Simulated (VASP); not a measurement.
AlN (space group F-43m): the band gap from VASP (plane waves, PAW) at several levels of theory. Gaps are without spin-orbit coupling. Each level names its cell: its own relaxed one, PBE's, or the starting one. A gap is the smallest over the k-mesh and a band path; hybrids may have named points in place of the path, and GW has the mesh alone. mBJ is a potential without an energy functional, so only the levels count.

```tsv
level	band gap (eV)
PBEsol (own cell)	3.18
r2SCAN (starting cell)	3.93
mBJ (TB09) (PBE cell)	4.79
HSE06 (PBE cell)	4.55
```

The cell of the PBEsol (own cell) run:

```
AlN
1.0
    0.00000     2.18875     2.18875
    2.18875     0.00000     2.18875
    2.18875     2.18875     0.00000
Al N
1 1
Direct
  0.00000   0.00000   0.00000
  0.75000   0.75000   0.75000
```

Only levels that ran to the end are used. Left out are those held back, those with too coarse a band path, GW runs whose mesh misses a band edge, hybrids' fits of cells that aren't cubic and levels without matching references; a question may draw on a part of the rest.

The structure comes from a computed database's AlN entry (F-43m); how it stands against other phases isn't given here.
